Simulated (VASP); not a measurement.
Given:

```yaml
crystal:
  lattice:
    - [3.80047, 0.00000, 0.00000]
    - [-1.90023, 3.29130, 0.00000]
    - [0.00000, 0.00000, 7.07909]
  atoms:
    - { symbol: Si, position: [0.00000, 0.00000, 0.00000] }
    - { symbol: Te, position: [0.33333, 0.66667, 0.77341] }
    - { symbol: Te, position: [0.66667, 0.33333, 0.22659] }
```

Level of theory: PBE GGA, VASP's PBE PAW potentials (set 64) (plane waves; VASP). Numerical set-up: 800 eV cut-off, 8×8×4 Γ-centred mesh, first-order Methfessel-Paxton smearing of 0.10 eV, potentials Si Te.

Task: What does the run give for the energy per atom (σ→0), largest force?

Result: 
| Item | Result |
|---|---|
| energy per atom (σ→0) | -3.857 eV/atom |
| largest force | 0.250 eV/Å |

Only differences to runs with the same potentials and settings are physical.

The structure comes from a computed database's SiTe2 entry (P-3m1); how it stands against other phases isn't given here. The cell was not relaxed at this level. The run is one of a series of settings (ENCUT = 800 against the base run), some of them coarse on purpose.
